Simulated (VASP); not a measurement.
OSZICAR of a VASP run on Zr (atoms displaced from the P6_3/mmc structure):

**OSZICAR**
```
       N       E                     dE             d eps       ncg     rms          rms(c)
DAV:   1     0.141772970418E+03    0.14177E+03   -0.10638E+04 16936   0.100E+03
DAV:   2    -0.661091066844E+01   -0.14838E+03   -0.14716E+03 20784   0.319E+02
DAV:   3    -0.176595493064E+02   -0.11049E+02   -0.10998E+02 30784   0.585E+01
DAV:   4    -0.177922861291E+02   -0.13274E+00   -0.13269E+00 17992   0.760E+00
DAV:   5    -0.177951760949E+02   -0.28900E-02   -0.28899E-02 23912   0.778E-01    0.139E+01
DAV:   6    -0.171762779718E+02    0.61890E+00   -0.97183E-01 16864   0.848E+00    0.544E+00
DAV:   7    -0.170439361263E+02    0.13234E+00   -0.60062E-01 21952   0.584E+00    0.107E+00
DAV:   8    -0.170463560718E+02   -0.24199E-02   -0.33413E-02 23640   0.145E+00    0.275E-01
DAV:   9    -0.170463888498E+02   -0.32778E-04   -0.13984E-03 19376   0.350E-01    0.351E-02
DAV:  10    -0.170463363181E+02    0.52532E-04   -0.32491E-05 24024   0.393E-02    0.205E-02
DAV:  11    -0.170463335703E+02    0.27477E-05   -0.78670E-06 21584   0.262E-02    0.508E-03
DAV:  12    -0.170463333635E+02    0.20688E-06   -0.25993E-07 11784   0.454E-03
   1 F= -.17046333E+02 E0= -.17010283E+02  d E =-.721004E-01
```

**Question.** Which electronic solver shows in the log?

**Answer.** It is blocked Davidson (ALGO = Normal, or the opening steps of other solvers). The INCAR had ALGO = Normal.

**Question.** Can the final energy be trusted as converged?

**Answer.** The run converged. It stopped with EDIFF = 1E-6, NELM = 100 (PBE GGA, plane waves, VASP's PBE PAW potentials (set 64)).

The structure is a typed Zr crystal (P6_3/mmc). The cell was not relaxed at this level, atoms are displaced from their ideal sites.
